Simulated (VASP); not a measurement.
## Cs: Cs into a neighbouring Cs vacancy

Wanted: the minimum-energy path in Cs for this move: Cs into a neighbouring Cs vacancy.

Main program and level: VASP 6.6.1; PBEsol; plane waves and PAW (Cs_sv).

### Step 1. The host crystal

It takes space group Im-3m (No. 229, cubic). Conventional cell: a = 6.050 Å, b = 6.050 Å, c = 6.050 Å, α = 90.00°, β = 90.00°, γ = 90.00°.

Coordinates:

```cif
data_structure
_symmetry_space_group_name_H-M 'Im-3m'
_symmetry_Int_Tables_number 229
_cell_length_a 6.0500
_cell_length_b 6.0500
_cell_length_c 6.0500
_cell_angle_alpha 90.000
_cell_angle_beta 90.000
_cell_angle_gamma 90.000
_cell_volume 221.45
loop_
_atom_site_label
_atom_site_type_symbol
_atom_site_symmetry_multiplicity
_atom_site_Wyckoff_symbol
_atom_site_fract_x
_atom_site_fract_y
_atom_site_fract_z
_atom_site_occupancy
Cs1 Cs 2 a 0.00000 0.00000 0.00000 1
```

### Step 2. Relax the host

First cell and atoms are relaxed at a raised cutoff, so that later runs start from this functional's own cell.

File INCAR:

```
SYSTEM = Cs
PREC = Accurate
ENCUT = 350
EDIFF = 1E-06
NELM = 120
ISMEAR = 1
SIGMA = 0.15
LREAL = .FALSE.
ALGO = Normal
GGA = PS
NBANDS = 10
LORBIT = 11
LWAVE = .FALSE.
LCHARG = .FALSE.
KPAR = 6
LASPH = .TRUE.
IBRION = 2
NSW = 40
ISIF = 3
EDIFFG = -0.02
POTIM = 0.4
```

File POSCAR:

```
Cs
1.0
   -3.0250000000      3.0250000000      3.0250000000
    3.0250000000     -3.0250000000      3.0250000000
    3.0250000000      3.0250000000     -3.0250000000
Cs
1
Direct
    0.0000000000      0.0000000000      0.0000000000
```

File KPOINTS:

```
Automatic mesh
0
Gamma
8 8 8
0 0 0
```

The projector-augmented-wave data sets are Cs_sv (PBE family, release 64).

The run is started by

```sh
mpirun -np 6 vasp_std
```

Output:

```text
[banner, memory and clock lines left out]
running    6 mpi-ranks, on    1 nodes
 distrk:  each k-point on    1 cores,    6 groups
 distr:  one band on    1 cores,    1 groups

 POSCAR found type information on POSCAR Cs
 POSCAR found :  1 types and       1 ions
|                                                                             |
|           W    W    AA    RRRRR   N    N  II  N    N   GGGG   !!!           |
|           W    W   A  A   R    R  NN   N  II  NN   N  G    G  !!!           |
|           W    W  A    A  R    R  N N  N  II  N N  N  G       !!!           |
|           W WW W  AAAAAA  RRRRR   N  N N  II  N  N N  G  GGG   !            |
|           WW  WW  A    A  R   R   N   NN  II  N   NN  G    G                |
|           W    W  A    A  R    R  N    N  II  N    N   GGGG   !!!           |
|                                                                             |
|     For optimal performance we recommend to set                             |
|       NCORE = 2 up to number-of-cores-per-socket                            |
|     NCORE specifies how many cores store one orbital (NPAR=cpu/NCORE).      |
|     This setting can greatly improve the performance of VASP for DFT.       |
|     The default, NCORE=1 might be grossly inefficient on modern             |
|     multi-core architectures or massively parallel machines. Do your        |
|     Unfortunately you need to use the default for GW and RPA                |
|     calculations (for HF NCORE is supported but not extensively tested      |
|     yet).                                                                   |
|                                                                             |

|                                                                             |
|               ----> ADVICE to this user running VASP <----                  |
|                                                                             |
|     You enforced a specific xc type in the INCAR file but a different       |
|     [... a line on the potential file left out ...]
|     I HOPE YOU KNOW WHAT YOU ARE DOING!                                     |
|                                                                             |

 LDA part: xc-table for (Slater+PW92), standard interpolation
 POSCAR, INCAR and KPOINTS ok, starting setup
 FFT: planning ... GRIDC
 FFT: planning ... GRID_SOFT
 FFT: planning ... GRID
 WAVECAR not read
 entering main loop
       N       E                     dE             d eps       ncg     rms          rms(c)
DAV:   1     0.453357865348E+02    0.45336E+02   -0.23907E+03   580   0.465E+02
DAV:   2     0.355955635834E+01   -0.41776E+02   -0.40910E+02   740   0.986E+01
DAV:   3    -0.880906718440E+00   -0.44405E+01   -0.44367E+01   666   0.368E+01
DAV:   4    -0.937371433237E+00   -0.56465E-01   -0.56458E-01   730   0.504E+00
DAV:   5    -0.937537888442E+00   -0.16646E-03   -0.16645E-03   750   0.234E-01    0.130E-01
DAV:   6    -0.937366872115E+00    0.17102E-03   -0.11234E-03   784   0.164E-01    0.888E-02
DAV:   7    -0.937674416447E+00   -0.30754E-03   -0.29640E-03   712   0.286E-01    0.336E-02
DAV:   8    -0.937731899836E+00   -0.57483E-04   -0.94324E-05   646   0.635E-02    0.473E-03
DAV:   9    -0.937733041662E+00   -0.11418E-05   -0.34267E-06   896   0.964E-03    0.285E-03
DAV:  10    -0.937732553872E+00    0.48779E-06   -0.62267E-07   394   0.405E-03
   1 F= -.93773255E+00 E0= -.93618690E+00  d E =-.937733E+00
 curvature:   0.00 expect dE= 0.000E+00 dE for cont linesearch  0.000E+00
 trial: gam= 0.00000 g(F)=  0.130E-63 g(S)=  0.180E-03 ort = 0.000E+00 (trialstep = 0.100E+01)
 search vector abs. value=  0.180E-03
 bond charge predicted
       N       E                     dE             d eps       ncg     rms          rms(c)
DAV:   1    -0.939079801963E+00   -0.13468E-02   -0.24884E-02   598   0.833E-01    0.140E-01
DAV:   2    -0.938177370175E+00    0.90243E-03   -0.11749E-03   598   0.175E-01    0.642E-02
DAV:   3    -0.937897050330E+00    0.28032E-03   -0.10042E-03   614   0.156E-01    0.135E-02
DAV:   4    -0.937898123186E+00   -0.10729E-05   -0.40622E-06   668   0.145E-02    0.625E-03
DAV:   5    -0.937899030036E+00   -0.90685E-06   -0.95793E-07   580   0.549E-03
   2 F= -.93789903E+00 E0= -.93634955E+00  d E =-.166476E-03
 ZBRENT: can't locate minimum, use default step
 trial-energy change:   -0.000166  1 .order   -0.000164   -0.000180   -0.000148
 step:   4.0000(harm=  5.6249)  dis= 0.00000  next Energy=    -0.938239 (dE=-0.506E-03)
 bond charge predicted
       N       E                     dE             d eps       ncg     rms          rms(c)
DAV:   1    -0.948957038727E+00   -0.11059E-01   -0.22633E-01   582   0.252E+00    0.423E-01
DAV:   2    -0.940757183913E+00    0.81999E-02   -0.10706E-02   596   0.527E-01    0.194E-01
DAV:   3    -0.938221235244E+00    0.25359E-02   -0.90893E-03   606   0.471E-01    0.409E-02
DAV:   4    -0.938219976205E+00    0.12590E-05   -0.37120E-05   664   0.440E-02    0.188E-02
DAV:   5    -0.938222524874E+00   -0.25487E-05   -0.84164E-06   636   0.164E-02    0.346E-03
DAV:   6    -0.938221288280E+00    0.12366E-05   -0.40598E-07   354   0.486E-03    0.401E-04
DAV:   7    -0.938221268863E+00    0.19416E-07   -0.43711E-08   322   0.169E-03
   3 F= -.93822127E+00 E0= -.93666182E+00  d E =-.488715E-03
 curvature:  -2.47 expect dE=-0.578E-04 dE for cont linesearch -0.578E-04
 trial: gam=-0.23068 g(F)=  0.252E-63 g(S)=  0.235E-04 ort = 0.650E-04 (trialstep = 0.160E+01)
 search vector abs. value=  0.306E-05
 reached required accuracy - stopping structural energy minimisation
```

Wall time 6.4 s (6 MPI ranks of Intel Xeon 6975P-C (Granite Rapids), shared host); peak memory 1 GiB.

The logs omit lines about the potential files and the build; timing stands in the text.

OUTCAR, selected parts (step 2):

```text
ion  position               nearest neighbor table
   1  0.000  0.000  0.000-

  LATTYP: Found a body centered cubic cell.
 ALAT       =     6.0500000000

 Subroutine GETGRP returns: Found 48 space group operations
 (whereof 48 operations were pure point group operations)

The static configuration has the point symmetry O_h .

 Found     29 irreducible k-points:

   k-points           NKPTS =     29   k-points in BZ     NKDIM =     29   number of bands    NBANDS=     10

   dimension x,y,z NGX =    32 NGY =   32 NGZ =   32
   dimension x,y,z NGXF=    64 NGYF=   64 NGZF=   64

   ENCUT  =  350.0 eV  25.72 Ry    5.07 a.u.   7.99  7.99  7.99*2*pi/ulx,y,z

   NELECT =       9.0000    total number of electrons

 k-points in reciprocal lattice and weights: Automatic mesh
   0.00000000  0.00000000  0.00000000       0.002
   0.12500000  0.00000000  0.00000000       0.023
   0.25000000  0.00000000  0.00000000       0.023
   0.37500000  0.00000000  0.00000000       0.023
   0.50000000  0.00000000  0.00000000       0.012
   0.12500000  0.12500000  0.00000000       0.047
   0.25000000  0.12500000  0.00000000       0.094
   0.37500000  0.12500000  0.00000000       0.094
   0.25000000  0.25000000  0.00000000       0.047
[...]
0.50000000  0.50000000  0.37500000       0.023
   0.50000000  0.50000000  0.50000000       0.002

 average (electrostatic) potential at core
       1 -52.7565

 E-fermi :   0.5214

 k-point     1 :       0.0000    0.0000    0.0000
  band No.  band energies     occupation
      1     -23.2985      2.00000
      2     -10.0097      2.00000
      3     -10.0097      2.00000
      4     -10.0097      2.00000
      5      -1.2287      2.00000
      6       3.0451     -0.00000
      7       3.0451     -0.00000
      8       3.0451     -0.00000
      9       3.9620      0.00000
     10       3.9620      0.00000

 k-point     2 :       0.1250    0.0000    0.0000
  band No.  band energies     occupation
      1     -23.2972      2.00000
      2     -10.0354      2.00000
      3     -10.0179      2.00000
      4     -10.0098      2.00000
      5      -1.0470      2.00000
      6       2.8543     -0.00000
      7       2.8585     -0.00000
      8       3.2297     -0.00000
      9       3.7404      0.00000
     10       3.9320      0.00000

 k-point     3 :       0.2500    0.0000    0.0000
  band No.  band energies     occupation
      1     -23.2941      2.00000
      2     -10.0956      2.00000
      3     -10.0376      2.00000
      4     -10.0100      2.00000
      5      -0.5472      2.00000
      6       2.2643     -0.00000
      7       2.5129     -0.00000
      8       3.7702      0.00000
      9       3.8009      0.00000
     10       3.9562      0.00000

  Total       -0.0142348     -0.0142348     -0.0142348     -0.0000000      0.0000000     -0.0000000
  in kB       -0.2097877     -0.2097877     -0.2097877     -0.0000000      0.0000000     -0.0000000
  external PRESSURE =      -0.2097877 kB  Pullay stress =       0.0000000 kB

  energy-cutoff  :      350.00
  volume of cell :      108.71
      direct lattice vectors                 reciprocal lattice vectors
    -3.006586971  3.006586971  3.006586971     0.000000000  0.166301526  0.166301526
     3.006586971 -3.006586971  3.006586971     0.166301526  0.000000000  0.166301526
     3.006586971  3.006586971 -3.006586971     0.166301526  0.166301526  0.000000000

 POSITION                                       TOTAL-FORCE (eV/Angst)
 -----------------------------------------------------------------------------------
      0.00000      0.00000      0.00000        -0.000000     -0.000000     -0.000000
 -----------------------------------------------------------------------------------
    total drift:                               -0.000000      0.000000      0.000000

  FREE ENERGIE OF THE ION-ELECTRON SYSTEM (eV)
  ---------------------------------------------------
  free  energy   TOTEN  =        -0.9382212689 eV

  energy  without entropy=       -0.9335429210  energy(sigma->0) =       -0.93666182

 reached required accuracy - stopping structural energy minimisation

 total charge
# of ion       s       p       d       tot
------------------------------------------
    1        1.876   4.673   0.011   6.560

[... 3 further parts left out ...]
```

CONTCAR:

```
Cs
   1.00000000000000
    -3.0065869708297122    3.0065869708297122    3.0065869708297122
     3.0065869708297122   -3.0065869708297122    3.0065869708297122
     3.0065869708297122    3.0065869708297122   -3.0065869708297122
  Cs
     1
Direct
     0.0000000000000000    0.0000000000000000    0.0000000000000000
```

This run has no spin polarisation. Its electron count is odd, so without a moment it is a metal by construction. The k-mesh is coarse for a metal. The PAW data sets were made with PBE, which is usual practice but a small mismatch for other functionals. The run keeps the 48 symmetry operations of its start, so it cannot find a distortion of lower symmetry.

Step by step:

```csv
step,energy less that of the first step (eV),largest force (eV/Å),pressure (GPa),volume (Å³)
1,0.0000,0.0000,-0.06,110.72
2,-0.0002,0.0000,-0.05,110.22
3,-0.0005,0.0000,-0.02,108.71
```

```
conventional cell, symmetrised  before   after  change
                         a (Å)   6.050   6.013  -0.6 %
                         b (Å)   6.050   6.013  -0.6 %
                         c (Å)   6.050   6.013  -0.6 %
              volume (Å³/atom)  110.72  108.71  -1.8 %
```

The relaxed structure:

```xyz
1
Lattice="-3.0066 3.0066 3.0066 3.0066 -3.0066 3.0066 3.0066 3.0066 -3.0066" Properties=species:S:1:pos:R:3 pbc="T T T"
Cs    0.0000    0.0000    0.0000
```

Numbers from this step:

```
electronic cycles       : 22
electrons               : 9
free energy (TOTEN)     : -0.9382 eV
energy at zero smearing : -0.9367 eV
Fermi energy            : 0.5214 eV
metallic                : yes
```

The run ended after 3 ionic steps, 0.000 eV below its first step, once forces and stress met EDIFFG = -0.02.

[end of part 1 of 5]

[Lines on the potential files, build, host, timing and source positions are cut from VASP's logs without a mark.]

[Logs are printed without paths, hosts, clocks, repeated set-up lines and the standing remarks that a program may print on its own settings, such as how far it seeks lower states.]

[Hosts, paths, dates, database ids (printed as entryN), source tags and the programs' standing remarks are cut or masked in the printed files.]

[Runs that stopped without an error message from VASP are left out.]
